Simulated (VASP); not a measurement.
# Y3Lu (Pm-3m) in VASP: a series of runs

Y3Lu is run at these levels: LDA; tasks: relaxation of cell and atoms, single point.

Program: VASP 6.6.1. These are calculated values, not measurements. Logs are shortened: lines on timing, memory, paths and dates and some standing lists are left out, and cuts for length are marked.

## Step 1: The cell of the first run

Symmetry: Pm-3m, No. 221, cubic system. The conventional cell has a = 4.841 Å, b = 4.841 Å, c = 4.841 Å, α = 90.00°, β = 90.00°, γ = 90.00°. Lu (site symmetry m-3m) has 12 Y at 3.42 Å within 4.5 Å. Within 4.5 Å of Y (site symmetry 4/mmm) lie 4 Lu at 3.42 Å and 8 Y at 3.42 Å.

## Step 2: Relaxation of cell and atoms, LDA

Contents of INCAR:

```
SYSTEM = Y3Lu
ALGO = Normal ; EDIFF = 1E-6
EDIFFG = -0.01 ; ENCUT = 600
GGA = CA ; IBRION = 2
ISIF = 3 ; ISMEAR = -1
LASPH = .TRUE. ; LCHARG = .FALSE.
LREAL = .FALSE. ; LWAVE = .FALSE.
NELM = 60 ; NSW = 80
PREC = Accurate ; SIGMA = 0.05
```

Contents of KPOINTS:

```
k-points
0
G
  5 5 5
  0 0 0
```

Contents of POSCAR:

```
Y3Lu
1.0
    4.8412831698      0.0000000000      0.0000000000
    0.0000000000      4.8412831698      0.0000000000
    0.0000000000      0.0000000000      4.8412831698
Lu Y
1 3
Direct
    0.0000000000      0.0000000000      0.0000000000
    0.0000000000      0.5000000000      0.5000000000
    0.5000000000      0.0000000000      0.5000000000
    0.5000000000      0.5000000000      0.0000000000
```

Potentials or basis: VASP PAW PBE potentials, release 64 (Lu, Y_sv).

Launch:

```sh
$ cat potpaw_PBE.64/Lu/POTCAR potpaw_PBE.64/Y_sv/POTCAR > POTCAR
$ mpirun -np 1 vasp_std > vasp.out
```

OUTCAR:

```text
SYSTEM = Y3Lu
   EDIFF = 1E-6
   EDIFFG = -0.01
   ENCUT = 600
   GGA = CA
   IBRION = 2
   ISIF = 3
   ISMEAR = -1
   LASPH = .TRUE.
   LREAL = .FALSE.
   NELM = 60
   NSW = 80
   PREC = Accurate

 ion  position               nearest neighbor table
   1  0.000  0.000  0.000-   2 3.42   3 3.42   4 3.42   2 3.42   3 3.42   2 3.42   4 3.42   2 3.42
                             3 3.42   4 3.42   3 3.42   4 3.42
   2  0.000  0.500  0.500-   1 3.42   3 3.42   4 3.42   1 3.42   4 3.42   1 3.42   3 3.42   1 3.42
                             3 3.42   4 3.42   4 3.42   3 3.42
   3  0.500  0.000  0.500-   1 3.42   2 3.42   4 3.42   1 3.42   4 3.42   2 3.42   4 3.42   4 3.42
                             1 3.42   2 3.42   1 3.42   2 3.42
   4  0.500  0.500  0.000-   1 3.42   2 3.42   3 3.42   2 3.42   3 3.42   1 3.42   3 3.42   3 3.42
                             1 3.42   2 3.42   2 3.42   1 3.42

  LATTYP: Found a simple cubic cell.
 ALAT       =     4.8412831698

  Lattice vectors:

 A1 = (   4.8412831698,   0.0000000000,   0.0000000000)
 A2 = (   0.0000000000,   4.8412831698,   0.0000000000)
 A3 = (   0.0000000000,   0.0000000000,   4.8412831698)

Analysis of symmetry for initial positions (statically):
=====================================================================
 Subroutine PRICEL returns:
 Original cell was already a primitive cell.

 Routine SETGRP: Setting up the symmetry group for a
 simple cubic supercell.

 Subroutine GETGRP returns: Found 48 space group operations
 (whereof 48 operations were pure point group operations)
 out of a pool of 48 trial point group operations.

The static configuration has the point symmetry O_h .

Analysis of symmetry for dynamics (positions and initial velocities):
=====================================================================
 Subroutine PRICEL returns:
 Original cell was already a primitive cell.

 Routine SETGRP: Setting up the symmetry group for a
 simple cubic supercell.

 Subroutine GETGRP returns: Found 48 space group operations
 (whereof 48 operations were pure point group operations)
 out of a pool of 48 trial point group operations.

The dynamic configuration has the point symmetry O_h .

 Subroutine INISYM returns: Found 48 space group operations
 (whereof 48 operations are pure point group operations),
 and found     1 'primitive' translations

----------------------------------------------------------------------------------------

                                     Primitive cell

  volume of cell :     113.4701

  direct lattice vectors                    reciprocal lattice vectors
     4.841283170  0.000000000  0.000000000     0.206556808  0.000000000  0.000000000
     0.000000000  4.841283170  0.000000000     0.000000000  0.206556808  0.000000000
     0.000000000  0.000000000  4.841283170     0.000000000  0.000000000  0.206556808

  length of vectors
     4.841283170  4.841283170  4.841283170     0.206556808  0.206556808  0.206556808

  position of ions in fractional coordinates (direct lattice)
     0.000000000  0.000000000  0.000000000
     0.000000000  0.500000000  0.500000000
     0.500000000  0.000000000  0.500000000
     0.500000000  0.500000000  0.000000000

  ion indices of the primitive-cell ions
   primitive index   ion index
                 1           1
                 2           2
                 3           3
                 4           4

----------------------------------------------------------------------------------------

 KPOINTS: k-points

Automatic generation of k-mesh.
 Grid dimensions read from file:
 generate k-points for:    5    5    5

 Generating k-lattice:

  Cartesian coordinates                     Fractional coordinates (reciprocal lattice)
     0.041311362  0.000000000  0.000000000     0.200000000  0.000000000  0.000000000
     0.000000000  0.041311362  0.000000000     0.000000000  0.200000000  0.000000000
     0.000000000  0.000000000  0.041311362     0.000000000  0.000000000  0.200000000

  Length of vectors
     0.041311362  0.041311362  0.041311362

  Shift w.r.t. Gamma in fractional coordinates (k-lattice)
     0.000000000  0.000000000  0.000000000

 Subroutine IBZKPT returns following result:
 ===========================================

 Found     10 irreducible k-points:

 Following reciprocal coordinates:
            Coordinates               Weight
  0.000000  0.000000  0.000000      1.000000
  0.200000  0.000000  0.000000      6.000000
  0.400000  0.000000  0.000000      6.000000
  0.200000  0.200000  0.000000     12.000000
  0.400000  0.200000  0.000000     24.000000
  0.400000  0.400000  0.000000     12.000000
  0.200000  0.200000  0.200000      8.000000
  0.400000  0.200000  0.200000     24.000000
  0.400000  0.400000  0.200000     24.000000
  0.400000  0.400000  0.400000      8.000000
   k-points           NKPTS =     10   k-points in BZ     NKDIM =     10   number of bands    NBANDS=     34
   number of dos      NEDOS =    301   number of ions     NIONS =      4
   total plane-waves  NPLWV =  64000
   dimension x,y,z NGX =    40 NGY =   40 NGZ =   40
   dimension x,y,z NGXF=    80 NGYF=   80 NGZF=   80
   ions per type =               1   3
   NGX,Y,Z   is equivalent  to a cutoff of  13.74, 13.74, 13.74 a.u.
   NGXF,Y,Z  is equivalent  to a cutoff of  27.47, 27.47, 27.47 a.u.
 SYSTEM =  Y3Lu
   PREC   = accura    normal or accurate (medium, high low for compatibility)
   ISTART =      0    job   : 0-new  1-cont  2-samecut
   ICHARG =      2    charge: 1-file 2-atom 10-const
   ISPIN  =      1    spin polarized calculation?
   LNONCOLLINEAR =      F non collinear calculations
   LSORBIT =      F    spin-orbit coupling
   LASPH  =      T    aspherical Exc in radial PAW
   ENCUT  =  600.0 eV  44.10 Ry    6.64 a.u.   9.67  9.67  9.67*2*pi/ulx,y,z
   NELM   =     60;   NELMIN=  2; NELMDL= -5     # of ELM steps
   EDIFF  = 0.1E-05   stopping-criterion for ELM
   LREAL  =      F    real-space projection
   EDIFFG = -.1E-01   stopping-criterion for IOM
   NSW    =     80    number of steps for IOM
   IBRION =      2    ionic relax: 0-MD 1-quasi-New 2-CG
   NFREE  =      1    steps in history (QN), initial steepest desc. (CG)
   ISIF   =      3    stress and relaxation
   ISYM   =      2    0-nonsym 1-usesym 2-fastsym
   POTIM  = 0.5000    time-step for ionic-motion
   TEBEG  =    0.0;   TEEND  =   0.0 temperature during run
   PSTRESS=    0.0 pullay stress
   NELECT =      58.0000    total number of electrons
   NUPDOWN=      -1.0000    fix difference up-down
   EMIN   =  10.00;   EMAX   =-10.00  energy-range for DOS
   EFERMI =   0.00;   METHOD = LEGACY
   ISMEAR =    -1;   SIGMA  =   0.05  broadening in eV -4-tet -1-fermi 0-gaus
   EFERMI_NEDOS =   21; number of points for ismear=-14 and -15
   IALGO  =     38    algorithm
   IMIX   =      4    mixing-type and parameters
     AMIX     =   0.40;   BMIX     =  1.00
     AMIX_MAG =   1.60;   BMIX_MAG =  1.00
  volume/ion in A,a.u.               =      28.37       191.43
  Fermi-wavevector in a.u.,A,eV,Ry     =   1.308952  2.473560 23.311610  1.713355
  Thomas-Fermi vector in A             =   2.439584
   LORBIT       =      0    0 simple, 1 ext, 2 COOP (PROOUT), +10 PAW based schemes
   GGA     = CA    functional components
   LHFCALC =     F    Hartree Fock is set to
   AEXX    =    0.0000 exact exchange contribution
   IVDW    =     0    specifies the selected vdW correction
   LEPSILON=     F    determine dielectric tensor
   LRPA    =     F    only Hartree local field effects (RPA)
 conjugate gradient relaxation of ions
 non-spin polarized calculation
  energy-cutoff  :      600.00
  volume of cell :      113.47
 maximum number of plane-waves:      3811
 NGX is ok and might be reduce to    40
   NGX = 19   NGY = 19   NGZ = 19

 number of electron      58.0000021 magnetization

 Free energy of the ion-electron system (eV)
  ---------------------------------------------------
  ext. energy  EPLUGINS =         0.00000000
  ---------------------------------------------------
  free energy    TOTEN  =       -26.09999432 eV

  energy without entropy =      -26.05251194  energy(sigma->0) =      -26.07625313

 E-fermi :   3.1654     XC(G=0): -10.4431

 val. band max:        3.1140913481   @ k =   0.4000   0.2000   0.0000
 cond. band min:       3.2074206664   @ k =   0.4000   0.4000   0.2000
 fundamental gap:      0.0933293183
 Fermi energy:         3.1654157555

 k-point     1 :       0.0000    0.0000    0.0000
  band No.  band energies     occupation
      1     -52.6430      2.00000
      2     -38.9190      2.00000
      3     -38.7986      2.00000
      4     -38.7986      2.00000
      5     -23.5220      2.00000
      6     -23.5220      2.00000
[... 26 lines left out ...]
     33       5.1212      0.00000
     34       5.8184      0.00000

 k-point     2 :       0.2000    0.0000    0.0000
  band No.  band energies     occupation
      1     -52.6430      2.00000
      2     -38.9089      2.00000
      3     -38.8087      2.00000
      4     -38.7985      2.00000
      5     -23.5209      2.00000
      6     -23.5204      2.00000
[... 26 lines left out ...]
     33       5.1932      0.00000
     34       5.2020      0.00000

 k-point     3 :       0.4000    0.0000    0.0000
  band No.  band energies     occupation
      1     -52.6430      2.00000
      2     -38.8857      2.00000
      3     -38.8322      2.00000
      4     -38.7983      2.00000
      5     -23.5191      2.00000
      6     -23.5178      2.00000
[... 26 lines left out ...]
     33       4.0690      0.00000
     34       4.7668      0.00000
[... 186 lines left out ...]
 k-point     9 :       0.4000    0.4000    0.2000
  band No.  band energies     occupation
      1     -52.6429      2.00000
      2     -38.8547      2.00000
      3     -38.8345      2.00000
      4     -38.8258      2.00000
      5     -23.5270      2.00000
      6     -23.5259      2.00000
[... 26 lines left out ...]
     33       4.2580      0.00000
     34       4.3145      0.00000

 k-point    10 :       0.4000    0.4000    0.4000
  band No.  band energies     occupation
      1     -52.6429      2.00000
      2     -38.8458      2.00000
      3     -38.8342      2.00000
      4     -38.8342      2.00000
      5     -23.5304      2.00000
      6     -23.5304      2.00000
[... 26 lines left out ...]
     33       4.7042      0.00000
     34       4.7842      0.00000

------------------------ aborting loop because EDIFF is reached ----------------------------------------

  FORCE on cell =-STRESS in cart. coord.  units (eV):
  Direction    XX          YY          ZZ          XY          YZ          ZX
  --------------------------------------------------------------------------------------
  -------------------------------------------------------------------------------------
  Total       -0.0395309     -0.0395309     -0.0395309      0.0000000      0.0000000      0.0000000
  in kB       -0.5581687     -0.5581687     -0.5581687      0.0000000      0.0000000      0.0000000
  external PRESSURE =      -0.5581687 kB  Pullay stress =       0.0000000 kB

 VOLUME and BASIS-vectors are now :
 -----------------------------------------------------------------------------
  energy-cutoff  :      600.00
  volume of cell :      113.47
      direct lattice vectors                 reciprocal lattice vectors
     4.841283170  0.000000000  0.000000000     0.206556808  0.000000000  0.000000000
     0.000000000  4.841283170  0.000000000     0.000000000  0.206556808  0.000000000
     0.000000000  0.000000000  4.841283170     0.000000000  0.000000000  0.206556808

 POSITION                                       TOTAL-FORCE (eV/Angst)
 -----------------------------------------------------------------------------------
      0.00000      0.00000      0.00000         0.000000      0.000000      0.000000
      0.00000      2.42064      2.42064         0.000000      0.000000      0.000000
      2.42064      0.00000      2.42064         0.000000      0.000000      0.000000
      2.42064      2.42064      0.00000         0.000000      0.000000      0.000000
 -----------------------------------------------------------------------------------
    total drift:                               -0.000000     -0.000000     -0.000000

  FREE ENERGIE OF THE ION-ELECTRON SYSTEM (eV)
  ---------------------------------------------------
  free  energy   TOTEN  =       -26.0999943179 eV

  energy  without entropy=      -26.0525119403  energy(sigma->0) =      -26.07625313

 reached required accuracy - stopping structural energy minimisation
```

It took 31 s on 1 thread of Intel Xeon 8481C, shared host; peak memory 0.23 GiB.

Results:

* Free energy: -26.1000 eV
* Pressure after relaxing: -0.1 GPa
* Band gap on the k mesh: zero (bands 29 and 30 overlap by 1.70 eV)

Final structure:
```cif
data_structure
_symmetry_space_group_name_H-M 'P 1'
_symmetry_Int_Tables_number 1
_cell_length_a 4.8413
_cell_length_b 4.8413
_cell_length_c 4.8413
_cell_angle_alpha 90.000
_cell_angle_beta 90.000
_cell_angle_gamma 90.000
_cell_volume 113.47
loop_
_atom_site_label
_atom_site_type_symbol
_atom_site_fract_x
_atom_site_fract_y
_atom_site_fract_z
_atom_site_occupancy
Lu1 Lu 0.00000 0.00000 0.00000 1
Y1 Y 0.00000 0.50000 0.50000 1
Y2 Y 0.50000 0.00000 0.50000 1
Y3 Y 0.50000 0.50000 0.00000 1
```

Caveat: the relaxation stopped at its first step, so nothing moved; the PAW data sets were made with another functional, which shifts forces and pressure a little; spin-orbit coupling is left out, which moves the levels of the heavy elements.

## Step 3: Single point, LDA

Contents of INCAR:

```
SYSTEM = Y3Lu
PREC = Accurate
ENCUT = 520
EDIFF = 1E-6
ISMEAR = -1
SIGMA = 0.05
LREAL = .FALSE.
LASPH = .TRUE.
NELM = 80
ALGO = Normal
ISIF = 2
LWAVE = .FALSE.
LCHARG = .FALSE.
GGA = CA
NBANDS = 37
```

Contents of KPOINTS:

```
regular mesh
0
G
  5 5 5
  0 0 0
```

POSCAR is that of step 2.

Potentials or basis: VASP PAW PBE potentials, release 64 (Lu, Y_sv).

Launch:

```sh
$ cat potpaw_PBE.64/Lu/POTCAR potpaw_PBE.64/Y_sv/POTCAR > POTCAR
$ mpirun -np 1 vasp_std > vasp.out
```

Run time: 31 s. Hardware: 1 thread of Intel Xeon 8481C, shared host; peak memory 0.2 GiB.

It converged, with:

* Free energy: -26.0997 eV
* Pressure: -0.2 GPa
* Band gap on the k mesh: zero (bands 29 and 30 overlap by 1.70 eV)

Levels at points of the mesh, in eV from the Fermi level:
```
           k point  band 26  band 27  band 28  band 29  band 30  band 31  band 32  band 33  band 34  band 35
(0.00, 0.00, 0.00)    -2.00    -2.00    -1.10    -1.10    -1.10     1.96     1.96     1.96     2.65     2.65
```

Caveat: the PAW data sets were made with another functional, which shifts forces and pressure a little; spin-orbit coupling is left out, which moves the levels of the heavy elements.

## Step 4: Single point, LDA

Contents of INCAR:

```
PREC = Accurate ; ENCUT = 520
EDIFF = 1E-6 ; ISMEAR = -1
SIGMA = 0.05 ; LREAL = F
LASPH = T ; NELM = 100
ALGO = Normal ; ISIF = 2
LWAVE = F ; LCHARG = F
GGA = CA ; NBANDS = 37
```

Contents of KPOINTS:

```
regular mesh
0
Gamma
  5 5 5
```

POSCAR is that of step 3.

Launch:

```sh
$ cat potpaw_PBE.64/Lu/POTCAR potpaw_PBE.64/Y_sv/POTCAR > POTCAR
$ mpirun -np 1 vasp_std > vasp.out
```

Run time: 37 s. Hardware: 1 thread of Intel Xeon 8481C, shared host; peak memory 0.2 GiB.

Results (log left out):

- Free energy: -26.0997 eV
- Pressure: -0.2 GPa
- Band gap on the k mesh: zero (bands 29 and 30 overlap by 1.70 eV)

Levels at points of the mesh, in eV from the Fermi level:
```
           k point  band 27  band 28  band 29  band 30  band 31  band 32  band 33  band 34
(0.00, 0.00, 0.00)    -2.00    -1.10    -1.10    -1.10     1.96     1.96     1.96     2.65
```

Caveat: the PAW data sets were made with another functional, which shifts forces and pressure a little; spin-orbit coupling is left out, which moves the levels of the heavy elements.

The gap in the log of VASP goes by the Fermi energy; the results here count the filled bands.